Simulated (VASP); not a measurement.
Input of a VASP 6.6.1 run:

The input INCAR:

```
SYSTEM = BiP
PREC     = Accurate       ! precision mode
ENCUT    = 520            ! plane-wave cutoff, eV
EDIFF    = 1E-7           ! SCF threshold, eV
ISMEAR   = 0              ! smearing method
SIGMA    = 0.02           ! smearing width, eV
LREAL    = .False.        ! projectors in reciprocal space
LASPH    = .True.         ! aspherical terms in the spheres
NELM     = 100            ! most SCF steps
ALGO     = Normal         ! electronic algorithm
ISIF     = 2              ! what is computed and relaxed
LWAVE    = .False.        ! write WAVECAR
LCHARG   = .False.        ! write CHGCAR
LDIPOL   = .True.       
IDIPOL   = 3            
DIPOL    = 0.5 0.5 0.302
GGA      = PE             ! functional
NBANDS   = 17             ! bands
```

KPOINTS

```
regular mesh
0
Gamma
  12 12 1
  0 0 0
```

The input POSCAR:

```
BiP
1.0
    3.8800224065     -0.0000002852      0.0000000000
   -1.9400109562      3.3601981139      0.0000000000
    0.0000000000      0.0000000000     26.5105260800
Bi P
1 1
Direct
    0.0000000000      0.0000000000      0.3295913430
    0.6666666667      0.3333333333      0.2739425119
```

Potentials or basis: VASP PAW PBE potentials, release 64 (Bi_d, P).

The run is started by

```bash
$ cat potpaw_PBE.64/Bi_d/POTCAR potpaw_PBE.64/P/POTCAR > POTCAR
$ mpirun -np 1 vasp_std > vasp.out
```

Question: Predict the band gap on the k mesh.

Answer: 1.45 eV, direct.

Caveat: spin-orbit coupling is left out, which as a rule narrows the gap of such compounds by several tenths of an eV.

Time and hardware: the PBE single point behind this (2 atoms in its input) took 2.5 min of wall time on one MPI rank of Intel Xeon Platinum 8559C (Emerald Rapids). The host was shared with other jobs, which can slow a run.
